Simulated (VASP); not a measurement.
The cell holds one PbO (litharge) monolayer, with vacuum along c. Ionisation potential and electron affinity count from the cell's own band edges, surface states included. HSE06 is taken at the same geometry.

Data:

```yaml
crystal:
  lattice:
    - [4.04828, 0.00000, 0.00000]
    - [0.00000, 4.04828, 0.00000]
    - [0.00000, 0.00000, 20.43391]
  atoms:
    - { symbol: Pb, position: [0.50000, 0.00000, 0.44132] }
    - { symbol: Pb, position: [0.00000, 0.50000, 0.55868] }
    - { symbol: O, position: [0.50000, 0.50000, 0.50000] }
    - { symbol: O, position: [0.00000, 0.00000, 0.50000] }
```

These are PBE GGA, VASP's PBE PAW potentials (set 64) (plane waves; VASP 6.6.1) values and carry that method's errors. PBE lacks the dispersion forces that help bind the layers of litharge, so the energy to cut the sheet from the bulk is rough and comes out too low. Run with 500 eV cut-off, 12×12×1 Γ-centred mesh, Gaussian smearing of 0.050 eV, potentials Pb_d O.

Unless said otherwise, spin-orbit coupling is left out, though it shifts the bands of the heavy elements here.

Task: Predict its energy to cut it from the bulk, per area, ionisation potential, electron affinity, ionisation potential (HSE06), electron affinity (HSE06), band gap (on the k-mesh), HSE06 gap on the mesh.

Result: 
```
Property                                      Result
----------------------------------------  ----------
energy to cut it from the bulk, per area  3.1 meV/Å²
ionisation potential                         4.51 eV
electron affinity                            2.02 eV
ionisation potential (HSE06)                 5.17 eV
electron affinity (HSE06)                    1.76 eV
band gap (on the k-mesh)                     2.49 eV
HSE06 gap on the mesh                        3.41 eV
```

The cell is a sheet with vacuum, built from PbO (litharge).
